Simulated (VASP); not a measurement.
Crystal: Hf2Pd2Se2Br2O3.

```
Hf Pd Se Br O
1.0
     5.50538    0.00000    0.00000
    -2.75269    4.76779    0.00000
     0.00000    0.00000    9.39782
Hf Pd Se Br O
2 2 2 2 3
Cartesian
  0.0000 0.0000 7.1470
  0.0000 0.0000 2.2508
  0.0000 0.0000 4.6989
  0.0000 0.0000 0.0000
  0.0000 3.1785 4.6989
  2.7527 1.5893 4.6989
  0.0000 3.1785 0.0000
  2.7527 1.5893 0.0000
  2.7527 0.0000 0.0000
  -1.3763 2.3839 0.0000
  1.3763 2.3839 0.0000
```

The cell was built by a generator and needn't be a form met in nature.

| Quantity | Value |
| --- | --- |
| Program | VASP 6.6.1 |
| Task | relaxation of cell and atoms |
| Functional | PBE |
| Potentials or basis | VASP PAW PBE potentials, release 64 (Hf_pv, Pd, Se, Br, O) |
| Cutoff | 520 eV |
| k mesh | 3 × 3 × 2 |
| Occupations | gaussian, width 0.15 eV |
| Spin | no spin polarisation |

At the start: pressure 33.8 GPa; volume 22.43 Å³/atom.

**Question.** Where does the relaxation end?

**Answer.** Over 11 steps the energy falls by 962.9 meV/atom and the volume is 32.24 Å³/atom (+43.8 %); space group P6/mmm (No. 191, to 0.05 Å).

Step by step:
| step | energy change (eV) | largest force (eV/Å) | pressure (GPa) | volume (Å³) |
| --- | --- | --- | --- | --- |
| 1 | 0.0000 | 4.3153 | 33.82 | 246.68 |
| 2 | -8.1016 | 1.1623 | -6.36 | 451.81 |
| 3 | -10.5483 | 0.2075 | -0.25 | 356.15 |
| 4 | -10.5499 | 0.1502 | -0.67 | 359.83 |
| 5 | -10.5908 | 0.1710 | -0.13 | 354.96 |
| 6 | -10.5911 | 0.1545 | -0.10 | 355.22 |
| 7 | -10.5912 | 0.0998 | -0.05 | 355.42 |
| 8 | -10.5805 | 0.0150 | -0.33 | 357.63 |
| 9 | -10.5906 | 0.0817 | -0.13 | 355.78 |
| 10 | -10.5909 | 0.0907 | -0.14 | 355.58 |
| 11 | -10.5920 | 0.0261 | -0.10 | 354.64 |

Final structure:
```
Hf Pd Se Br O
1.0
     6.50977    0.00000    0.00000
    -3.25489    5.63763    0.00000
     0.00000    0.00000    9.66331
Hf Pd Se Br O
2 2 2 2 3
Direct
  0.00000 0.00000 0.74641
  0.00000 0.00000 0.25359
  0.00000 0.00000 0.50000
  0.00000 0.00000 0.00000
  0.33333 0.66667 0.50000
  0.66667 0.33333 0.50000
  0.33333 0.66667 0.00000
  0.66667 0.33333 0.00000
  0.50000 0.00000 0.00000
  0.00000 0.50000 0.00000
  0.50000 0.50000 0.00000
```

Caveat: the k mesh is coarse (spacing up to 0.44 Å⁻¹), so the values aren't converged; the volume moved by over 15 % at a fixed basis, so the end points are rough.

Timing: the PBE cell relaxation behind this (11 atoms in its input) took 6.2 min (wall time) on 4 MPI ranks of AMD EPYC 7571. Command: `mpirun -np 4 vasp_std > vasp.out`. The host was shared with other jobs, which can slow a run.
